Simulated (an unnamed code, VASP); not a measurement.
# C214N: VASP beside the unnamed code, part 2 of 2

One calculation is typed for both programs; each brings its own data sets. How far apart do they land? The cell is taken from a series of runs on this material, whose earlier steps may have relaxed, scaled, displaced or heated it; both programs get it as it stands.

VASP 6.6.1 and the unnamed code.

So far: The structure; the unnamed code: single point, PBE.

## (3) VASP: single point, PBE

Level of this step: PBE, spin-polarised from a ferromagnetic start; plane waves and PAW (C, N) (VASP).

The same cell, functional, mesh and smearing now go to VASP, with its own data sets.

Lines of VASP's logs that name or quote its potential files are left out.

Contents of INCAR:

```
SYSTEM = C214N
PREC = Accurate
ENCUT = 520
EDIFF = 1E-06
NELM = 200
ISMEAR = -1
SIGMA = 0.01
LREAL = Auto
ALGO = Normal
GGA = PE
NELECT = 862
NBANDS = 581
ISPIN = 2
MAGMOM = 0 0 0 0 0 -0 -0 -0 0 0 0 0 0 -0 -0 0 0 0 0 0 0 -0 -0 -0 0 0 0 0 0 -0 0 -0 0 0 0 0 -0 -0 -0 -0 0 0 0 0.02 0 -0 -0 -0 0 0 0 0 0 -0 -0 -0 0 0 0.02 0 0 -0 -0 -0 0 0 0 0 -0 0 -0 -0 0 0 0 0 0 0 -0 -0 0 0 0 0 -0 -0 -0 -0 0 0 0 0.02 0 -0 -0 -0 0 0 0 0 -0 -0 -0 -0 0.23 0.23 0.23 -0.01 -0.01 -0.01 0.01 0 0 0.01 -0 -0 -0 -0 0 0 0.02 0 0 -0 -0 -0 0.01 0 0.01 0 -0 -0 -0 -0 0.02 0 0 0 0 0 -0 -0 0 0 0 0 0 -0 -0 -0 0 0.02 0 0 0 -0 -0 -0 0 0 0 0 -0 -0 0 -0 0 0.02 0 0 0 -0 -0 -0 0.01 0.01 0 0 -0 -0 -0 -0 0.02 0 0 0 0 -0 0 -0 0 0 0 0 -0 -0 -0 0 0.02 0 0 0 0 -0 -0 0 0 0 0 0 -0 -0 -0 -0 -0
LORBIT = 11
LWAVE = .FALSE.
LCHARG = .FALSE.
ISIF = 2
NUPDOWN = 2
LASPH = .TRUE.
GGA_COMPAT = .FALSE.
```

Contents of POSCAR:

```
C214N
1.0
   10.7146870143      0.0000000000      0.0000000000
    0.0000000000     10.7146870143      0.0000000000
    0.0000000000      0.0000000000     10.7146870143
C N
214 1
Direct
    0.0001731150      0.9998944553      0.9999834854
    0.0001400898      0.1665294821      0.1666186354
[... 3 atom lines left out ...]
    0.0834495113      0.2499298372      0.2500189239
    0.2502085852      0.0831718562      0.2500194883
    0.2502086629      0.2499303287      0.0832603775
[... 3 atom lines left out ...]
    0.1667673698      0.1664903955      0.3330567716
[... 1 atom line left out ...]
    0.0842378835      0.2501465983      0.5827384272
    0.2504255805      0.0839603040      0.5827382366
    0.2516774248      0.2513967191      0.4149831731
[... 10 atom lines left out ...]
    0.1667669072      0.3329673961      0.1665782173
[... 2 atom lines left out ...]
    0.0842376823      0.5826496134      0.2502355366
    0.2516752859      0.4148950285      0.2514840837
    0.2504252325      0.5826494939      0.0840484385
[... 2 atom lines left out ...]
    0.1678509632      0.3343410754      0.4993150106
    0.1678508852      0.4992258636      0.3344302526
    0.0837409393      0.4166440398      0.4167334321
[... 1 atom line left out ...]
    0.2500705585      0.4184508476      0.5831815912
    0.2500711412      0.5830919793      0.4185397313
[... 33 atom lines left out ...]
    0.3332462195      0.1664912659      0.1665798554
[... 3 atom lines left out ...]
    0.4151729174      0.2514006502      0.2514900283
    0.5829281445      0.0839600271      0.2502354702
    0.5829282105      0.2501464143      0.0840492000
[... 1 atom line left out ...]
    0.3346214460      0.1675737778      0.4993152319
[... 1 atom line left out ...]
    0.4995061335      0.1675730396      0.3344306548
    0.4169243836      0.0834621349      0.4167339010
    0.4187309909      0.2497912769      0.5831825092
[... 1 atom line left out ...]
    0.5833740289      0.2497904404      0.4185407553
[... 9 atom lines left out ...]
    0.3346203273      0.4992259844      0.1676614416
    0.4995059969      0.3343417692      0.1676620760
[... 1 atom line left out ...]
    0.4169240971      0.4166443855      0.0835509099
    0.4187306527      0.5830936935      0.2498797196
    0.5833725604      0.4184508273      0.2498811405
[... 1 atom line left out ...]
    0.3222056920      0.5086682106      0.5087574326
    0.5089483884      0.3219255792      0.5087573898
    0.5089484028      0.5086698463      0.3220139221
    0.4154229302      0.5819715797      0.5820608137
    0.5822508700      0.4151442157      0.5820608128
    0.5822498529      0.5819714268      0.4152338230
    0.3340522337      0.3337729424      0.6657777124
[... 2 atom lines left out ...]
    0.4993125567      0.4990336548      0.6654955715
    0.4167385076      0.4164595375      0.7493695657
[... 11 atom lines left out ...]
    0.3340519306      0.6656889018      0.3338618974
[... 1 atom line left out ...]
    0.4993121553      0.6654063127      0.4991229636
[... 1 atom line left out ...]
    0.4167382859      0.7492805972      0.4165487563
[... 43 atom lines left out ...]
    0.6659687743      0.3337730400      0.3338624200
    0.6656851944      0.4990334349      0.4991227658
[... 38 atom lines left out ...]
    0.3298956709      0.3296202468      0.3297082978
```

Contents of KPOINTS:

```
Automatic mesh
0
Gamma
1 1 1
0 0 0
```

The projector-augmented-wave data sets are C and N (PBE family, release 64).

Run with:

```console
export OMP_NUM_THREADS=3
mpirun -np 1 vasp_gam
```

The log of the run:

```text
[banner, memory and clock lines left out]
running    1 mpi-ranks, on    1 nodes
[...]
Offloading initialized ...    1 GPUs detected
[...]
LDA part: xc-table for (Slater+PW92), standard interpolation
 POSCAR, INCAR and KPOINTS ok, starting setup
[...]
entering main loop
       N       E                     dE             d eps       ncg     rms          rms(c)
DAV:   1     0.618325293388E+04    0.61833E+04   -0.52522E+05  2324   0.155E+03
DAV:   2    -0.140728512402E+04   -0.75905E+04   -0.71137E+04  3062   0.354E+02
DAV:   3    -0.199017243612E+04   -0.58289E+03   -0.57628E+03  2928   0.930E+01
DAV:   4    -0.200388141268E+04   -0.13709E+02   -0.13642E+02  2904   0.156E+01
DAV:   5    -0.200425352274E+04   -0.37211E+00   -0.37137E+00  2928   0.238E+00BRMIX: very serious problems
 the old and the new charge density differ
 old charge density:   861.00000 new  862.00000
    0.578E+01
DAV:   6    -0.195202300102E+04    0.52231E+02   -0.38832E+01  2760   0.783E+00    0.343E+01
DAV:   7    -0.193478028456E+04    0.17243E+02   -0.47036E+01  2712   0.863E+00    0.810E+00
DAV:   8    -0.193507002806E+04   -0.28974E+00   -0.21235E+00  2888   0.191E+00    0.428E+00
DAV:   9    -0.193506457459E+04    0.54535E-02   -0.25249E-01  2896   0.850E-01    0.974E-01
[...]
DAV:  14    -0.193506490003E+04   -0.97947E-04   -0.77828E-05  2864   0.155E-02    0.169E-02
DAV:  15    -0.193506491154E+04   -0.11512E-04   -0.17186E-05  2840   0.643E-03    0.707E-03
DAV:  16    -0.193506491194E+04   -0.39752E-06   -0.24925E-06  2136   0.253E-03
   1 F= -.19350649E+04 E0= -.19350649E+04  d E =-.147764E-13  mag=     2.0000
```

OUTCAR, selected parts (step 3):

```text
 magnetization (x)
# of ion       s       p       d       tot
------------------------------------------
    1        0.000   0.000   0.000   0.000
    2        0.000  -0.000   0.000   0.000
    3        0.000  -0.000   0.000   0.000
    4        0.000  -0.000   0.000   0.000
    5       -0.000   0.000   0.000   0.000
    6       -0.000  -0.000   0.000  -0.000
[...]
213       -0.000  -0.000   0.000  -0.000
  214       -0.000  -0.000   0.000  -0.000
  215       -0.002   0.001   0.000  -0.001
--------------------------------------------------
tot          0.134   1.109   0.000   1.243
```

The run ends at a pressure of 2.96 GPa, with forces up to 1.8 eV/Å.

## (4) Differences

Known differences besides the potentials themselves: VASP starts from the moments at which the unnamed code ended; the cutoff is 420 eV in the unnamed code and 520 eV in VASP (PREC = Accurate, projectors in real space); site moments are counted in spheres of each program's own size. Total energies have different zeros and are not compared.

Compared:

```csv
quantity,unnamed code,VASP,difference
"total moment, fixed by the input (μB)",2.00,2.00,0.00
moment on C105 (μB),0.23,0.32,-0.08
moment on C106 (μB),0.23,0.32,-0.08
moment on C107 (μB),0.23,0.32,-0.08
```

Forces on 7 of the 215 atoms, those with the largest forces and the largest differences (eV/Å; atoms numbered as in POSCAR):

```csv
atom,"unnamed code x, y, z","VASP x, y, z"
C16,"-0.040, -0.040, -0.554","-0.039, -0.039, -0.537"
C31,"-0.040, -0.554, -0.040","-0.039, -0.537, -0.039"
C78,"-0.554, -0.040, -0.040","-0.537, -0.039, -0.039"
C105,"1.737, -0.202, -0.202","1.750, -0.220, -0.220"
C106,"-0.202, 1.737, -0.202","-0.220, 1.750, -0.220"
C107,"-0.202, -0.202, 1.737","-0.220, -0.220, 1.750"
N215,"-0.539, -0.539, -0.539","-0.541, -0.541, -0.541"
```

The forces differ by 4.3 meV/Å r.m.s., which is 2.9 % of the r.m.s. force of 0.147 eV/Å (both taken over all components). The cell carries a charge of -1 e against a uniform background, so its pressure also hangs on how the neutralising background is counted, and in a defect's cell a gap may be the spacing between its levels.

## (5) Summary of results

- r.m.s. force difference (single point, PBE): 4.3 meV/Å

In words: The r.m.s. force difference is 4.3 meV/Å (single point, PBE), within the 12 meV/Å picked in this series as the mark of a large difference. How closely two codes agree says nothing of how well the functional describes the real material.

[Lines on the potential files, build, host, timing and source positions are cut from VASP's logs without a mark.]

[Logs are printed without paths, hosts, clocks, repeated set-up lines and the standing remarks that a program may print on its own settings, such as how far it seeks lower states.]

[Hosts, paths, dates, database ids (printed as entryN), source tags and the programs' standing remarks are cut or masked in the printed files.]

[VASP runs that did not converge can be left out without a line of their own.]
